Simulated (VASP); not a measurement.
# KZnCl3 (Pm-3m) in VASP: single point with PBEsol

Aim: the single point of KZnCl3 with PBEsol.

All numbers are computed with VASP 6.6.1; they aren't measurements. Logs are shortened: lines on timing, memory, paths and dates and some standing lists are left out, and cuts for length are marked.

## (1) The crystal as given

It takes space group Pm-3m (No. 221, cubic). The conventional cell has a = 4.865 Å, b = 4.865 Å, c = 4.865 Å, α = 90.00°, β = 90.00°, γ = 90.00°. Around K (site symmetry m-3m) lie 12 Cl at 3.44 Å. Zn (site symmetry m-3m) has 6 Cl at 2.43 Å as nearest neighbours. Cl (site symmetry 4/mmm) has 2 Zn at 2.43 Å as nearest neighbours.

The cell was built by a generator and needn't be a form met in nature.

## (2) Single point, PBEsol

Contents of INCAR:

```
ALGO     = Normal         # electronic algorithm
EDIFF    = 1E-6           # SCF threshold, eV
ENCUT    = 520            # plane-wave cutoff, eV
GGA      = PS             # functional
ISIF     = 2              # what is computed and relaxed
ISMEAR   = 0              # smearing method
LASPH    = T              # aspherical terms in the spheres
LCHARG   = F              # write CHGCAR
LREAL    = F              # projectors in reciprocal space
LWAVE    = F              # write WAVECAR
NBANDS   = 29             # bands
NELM     = 100            # most SCF steps
PREC     = Accurate       # precision mode
SIGMA    = 0.01           # smearing width, eV
```

Contents of KPOINTS:

```
k-points
0
Gamma
  6 6 6
```

Contents of POSCAR:

```
KZnCl3
1.0
    4.8650781232      0.0000000000      0.0000000000
    0.0000000000      4.8650781232      0.0000000000
    0.0000000000      0.0000000000      4.8650781232
K Zn Cl
1 1 3
Direct
    0.0000000000      0.0000000000      0.0000000000
    0.5000000000      0.5000000000      0.5000000000
    0.0000000000      0.5000000000      0.5000000000
    0.5000000000      0.0000000000      0.5000000000
    0.5000000000      0.5000000000      0.0000000000
```

Potentials or basis: VASP PAW PBE potentials, release 64 (K_sv, Zn, Cl).

Command:

```sh
$ cat potpaw_PBE.64/K_sv/POTCAR potpaw_PBE.64/Zn/POTCAR potpaw_PBE.64/Cl/POTCAR > POTCAR
$ mpirun -np 1 vasp_std > vasp.out
```

OUTCAR:

```text
EDIFF = 1E-6
   ENCUT = 520
   GGA = PS
   ISIF = 2
   ISMEAR = 0
   LASPH = T
   LREAL = F
   NELM = 100
   PREC = Accurate

 ion  position               nearest neighbor table
   1  0.000  0.000  0.000-
   2  0.500  0.500  0.500-   3 2.43   4 2.43   5 2.43   5 2.43   4 2.43   3 2.43
   3  0.000  0.500  0.500-   2 2.43   2 2.43
   4  0.500  0.000  0.500-   2 2.43   2 2.43
   5  0.500  0.500  0.000-   2 2.43   2 2.43

  LATTYP: Found a simple cubic cell.
 ALAT       =     4.8650781232

  Lattice vectors:

 A1 = (   4.8650781232,   0.0000000000,   0.0000000000)
 A2 = (   0.0000000000,   4.8650781232,   0.0000000000)
 A3 = (   0.0000000000,   0.0000000000,   4.8650781232)

Analysis of symmetry for initial positions (statically):
=====================================================================
 Subroutine PRICEL returns:
 Original cell was already a primitive cell.

 Routine SETGRP: Setting up the symmetry group for a
 simple cubic supercell.

 Subroutine GETGRP returns: Found 48 space group operations
 (whereof 48 operations were pure point group operations)
 out of a pool of 48 trial point group operations.

The static configuration has the point symmetry O_h .

Analysis of symmetry for dynamics (positions and initial velocities):
=====================================================================
 Subroutine PRICEL returns:
 Original cell was already a primitive cell.

 Routine SETGRP: Setting up the symmetry group for a
 simple cubic supercell.

 Subroutine GETGRP returns: Found 48 space group operations
 (whereof 48 operations were pure point group operations)
 out of a pool of 48 trial point group operations.

The dynamic configuration has the point symmetry O_h .

 Subroutine INISYM returns: Found 48 space group operations
 (whereof 48 operations are pure point group operations),
 and found     1 'primitive' translations

----------------------------------------------------------------------------------------

                                     Primitive cell

  volume of cell :     115.1515

  direct lattice vectors                    reciprocal lattice vectors
     4.865078123  0.000000000  0.000000000     0.205546545  0.000000000  0.000000000
     0.000000000  4.865078123  0.000000000     0.000000000  0.205546545  0.000000000
     0.000000000  0.000000000  4.865078123     0.000000000  0.000000000  0.205546545

  length of vectors
     4.865078123  4.865078123  4.865078123     0.205546545  0.205546545  0.205546545

  position of ions in fractional coordinates (direct lattice)
     0.000000000  0.000000000  0.000000000
     0.500000000  0.500000000  0.500000000
     0.000000000  0.500000000  0.500000000
     0.500000000  0.000000000  0.500000000
     0.500000000  0.500000000  0.000000000

  ion indices of the primitive-cell ions
   primitive index   ion index
                 1           1
                 2           2
                 3           3
                 4           4
                 5           5

----------------------------------------------------------------------------------------

 KPOINTS: k-points

Automatic generation of k-mesh.
 Grid dimensions read from file:
 generate k-points for:    6    6    6

 Generating k-lattice:

  Cartesian coordinates                     Fractional coordinates (reciprocal lattice)
     0.034257758  0.000000000  0.000000000     0.166666667  0.000000000  0.000000000
     0.000000000  0.034257758  0.000000000     0.000000000  0.166666667  0.000000000
     0.000000000  0.000000000  0.034257758     0.000000000  0.000000000  0.166666667

  Length of vectors
     0.034257758  0.034257758  0.034257758

  Shift w.r.t. Gamma in fractional coordinates (k-lattice)
     0.000000000  0.000000000  0.000000000

 Subroutine IBZKPT returns following result:
 ===========================================

 Found     20 irreducible k-points:

 Following reciprocal coordinates:
            Coordinates               Weight
  0.000000  0.000000  0.000000      1.000000
  0.166667  0.000000  0.000000      6.000000
  0.333333  0.000000  0.000000      6.000000
  0.500000  0.000000  0.000000      3.000000
  0.166667  0.166667  0.000000     12.000000
  0.333333  0.166667  0.000000     24.000000
[... 12 lines left out ...]
  0.500000  0.500000  0.333333      6.000000
  0.500000  0.500000  0.500000      1.000000
   k-points           NKPTS =     20   k-points in BZ     NKDIM =     20   number of bands    NBANDS=     29
   number of dos      NEDOS =    301   number of ions     NIONS =      5
   total plane-waves  NPLWV =  46656
   dimension x,y,z NGX =    36 NGY =   36 NGZ =   36
   dimension x,y,z NGXF=    72 NGYF=   72 NGZF=   72
   ions per type =               1   1   3
   NGX,Y,Z   is equivalent  to a cutoff of  12.30, 12.30, 12.30 a.u.
   NGXF,Y,Z  is equivalent  to a cutoff of  24.60, 24.60, 24.60 a.u.
 SYSTEM =  unknown system
   PREC   = accura    normal or accurate (medium, high low for compatibility)
   ISTART =      0    job   : 0-new  1-cont  2-samecut
   ICHARG =      2    charge: 1-file 2-atom 10-const
   ISPIN  =      1    spin polarized calculation?
   LNONCOLLINEAR =      F non collinear calculations
   LSORBIT =      F    spin-orbit coupling
   LASPH  =      T    aspherical Exc in radial PAW
   ENCUT  =  520.0 eV  38.22 Ry    6.18 a.u.   9.05  9.05  9.05*2*pi/ulx,y,z
   NELM   =    100;   NELMIN=  2; NELMDL= -5     # of ELM steps
   EDIFF  = 0.1E-05   stopping-criterion for ELM
   LREAL  =      F    real-space projection
   EDIFFG = 0.1E-04   stopping-criterion for IOM
   NSW    =      0    number of steps for IOM
   IBRION =     -1    ionic relax: 0-MD 1-quasi-New 2-CG
   NFREE  =      0    steps in history (QN), initial steepest desc. (CG)
   ISIF   =      2    stress and relaxation
   ISYM   =      2    0-nonsym 1-usesym 2-fastsym
   POTIM  = 0.5000    time-step for ionic-motion
   TEBEG  =    0.0;   TEEND  =   0.0 temperature during run
   PSTRESS=    0.0 pullay stress
   NELECT =      42.0000    total number of electrons
   NUPDOWN=      -1.0000    fix difference up-down
   EMIN   =  10.00;   EMAX   =-10.00  energy-range for DOS
   EFERMI =   0.00;   METHOD = LEGACY
   ISMEAR =     0;   SIGMA  =   0.01  broadening in eV -4-tet -1-fermi 0-gaus
   EFERMI_NEDOS =   21; number of points for ismear=-14 and -15
   IALGO  =     38    algorithm
   IMIX   =      4    mixing-type and parameters
     AMIX     =   0.40;   BMIX     =  1.00
     AMIX_MAG =   1.60;   BMIX_MAG =  1.00
  volume/ion in A,a.u.               =      23.03       155.42
  Fermi-wavevector in a.u.,A,eV,Ry     =   1.169683  2.210380 18.614918  1.368158
  Thomas-Fermi vector in A             =   2.306152
   LORBIT       =      0    0 simple, 1 ext, 2 COOP (PROOUT), +10 PAW based schemes
   GGA     = PS    functional components
   LHFCALC =     F    Hartree Fock is set to
   AEXX    =    0.0000 exact exchange contribution
   IVDW    =     0    specifies the selected vdW correction
   LEPSILON=     F    determine dielectric tensor
   LRPA    =     F    only Hartree local field effects (RPA)
 non-spin polarized calculation
 Gauss-broadening in eV      SIGMA  =   0.01
  energy-cutoff  :      520.00
  volume of cell :      115.15
 maximum number of plane-waves:      3136
   NGX = 19   NGY = 19   NGZ = 19

 number of electron      42.0000028 magnetization

 Free energy of the ion-electron system (eV)
  ---------------------------------------------------
  ext. energy  EPLUGINS =         0.00000000
  ---------------------------------------------------
  free energy    TOTEN  =       -15.76390091 eV

  energy without entropy =      -15.76390091  energy(sigma->0) =      -15.76390091

 E-fermi :   0.2598     XC(G=0):  -9.0782

 val. band max:        0.1846788650   @ k =   0.5000   0.5000   0.5000
 cond. band min:       1.7349500943   @ k =   0.0000   0.0000   0.0000
 fundamental gap:      1.5502712293
 Fermi energy:         0.2597948117

 k-point     1 :       0.0000    0.0000    0.0000
  band No.  band energies     occupation
      1     -27.4883      2.00000
      2     -13.9288      2.00000
      3     -12.8354      2.00000
      4     -12.8354      2.00000
      5     -11.0412      2.00000
      6     -11.0412      2.00000
[... 21 lines left out ...]
     28       8.0147      0.00000
     29      11.5477      0.00000

 k-point     2 :       0.1667    0.0000    0.0000
  band No.  band energies     occupation
      1     -27.4880      2.00000
      2     -13.8746      2.00000
      3     -12.8959      2.00000
      4     -12.8325      2.00000
      5     -11.0393      2.00000
      6     -11.0393      2.00000
[... 21 lines left out ...]
     28       8.3177      0.00000
     29      11.1251      0.00000

 k-point     3 :       0.3333    0.0000    0.0000
  band No.  band energies     occupation
      1     -27.4874      2.00000
      2     -13.7417      2.00000
      3     -13.0384      2.00000
      4     -12.8268      2.00000
      5     -11.0355      2.00000
      6     -11.0355      2.00000
[... 21 lines left out ...]
     28       9.1383      0.00000
     29      10.0547      0.00000

 k-point     4 :       0.5000    0.0000    0.0000
  band No.  band energies     occupation
      1     -27.4871      2.00000
      2     -13.6508      2.00000
      3     -13.1328      2.00000
      4     -12.8239      2.00000
      5     -11.0336      2.00000
      6     -11.0336      2.00000
[... 469 lines left out ...]
     28       9.7760      0.00000
     29       9.8278      0.00000

 k-point    19 :       0.5000    0.5000    0.3333
  band No.  band energies     occupation
      1     -27.4853      2.00000
      2     -13.1360      2.00000
      3     -13.1137      2.00000
      4     -13.1137      2.00000
      5     -11.0599      2.00000
      6     -11.0551      2.00000
[... 21 lines left out ...]
     28       9.3398      0.00000
     29      10.0732      0.00000

 k-point    20 :       0.5000    0.5000    0.5000
  band No.  band energies     occupation
      1     -27.4851      2.00000
      2     -13.1011      2.00000
      3     -13.1011      2.00000
      4     -13.1011      2.00000
      5     -11.0708      2.00000
      6     -11.0708      2.00000
[... 21 lines left out ...]
     28       9.3205      0.00000
     29       9.3205      0.00000

------------------------ aborting loop because EDIFF is reached ----------------------------------------

  FORCE on cell =-STRESS in cart. coord.  units (eV):
  Direction    XX          YY          ZZ          XY          YZ          ZX
  --------------------------------------------------------------------------------------
  -------------------------------------------------------------------------------------
  Total        0.1054204      0.1054204      0.1054204     -0.0000000      0.0000000     -0.0000000
  in kB        1.4667824      1.4667824      1.4667824     -0.0000000      0.0000000     -0.0000000
  external PRESSURE =       1.4667824 kB  Pullay stress =       0.0000000 kB

 VOLUME and BASIS-vectors are now :
 -----------------------------------------------------------------------------
  energy-cutoff  :      520.00
  volume of cell :      115.15
      direct lattice vectors                 reciprocal lattice vectors
     4.865078123  0.000000000  0.000000000     0.205546545  0.000000000  0.000000000
     0.000000000  4.865078123  0.000000000     0.000000000  0.205546545  0.000000000
     0.000000000  0.000000000  4.865078123     0.000000000  0.000000000  0.205546545

 POSITION                                       TOTAL-FORCE (eV/Angst)
 -----------------------------------------------------------------------------------
      0.00000      0.00000      0.00000         0.000000      0.000000      0.000000
      2.43254      2.43254      2.43254         0.000000      0.000000      0.000000
      0.00000      2.43254      2.43254         0.000000      0.000000      0.000000
      2.43254      0.00000      2.43254         0.000000      0.000000      0.000000
      2.43254      2.43254      0.00000         0.000000      0.000000      0.000000
 -----------------------------------------------------------------------------------
    total drift:                                0.000000      0.000000      0.000000

  FREE ENERGIE OF THE ION-ELECTRON SYSTEM (eV)
  ---------------------------------------------------
  free  energy   TOTEN  =       -15.7639009146 eV

  energy  without entropy=      -15.7639009146  energy(sigma->0) =      -15.76390091
```

Wall time 32 s (1 thread of AMD EPYC 9R45 (Zen 5), shared host); peak memory 0.2 GiB.

What came out:

```yaml
Free_energy: -15.7639 eV
Pressure: 0.1 GPa
Band_gap_on_the_k_mesh: 1.55 eV, indirect (least direct gap 2.08 eV)
```

Caveat: the PAW data sets were made with another functional, which shifts forces and pressure a little. A k mesh can miss the band edges.
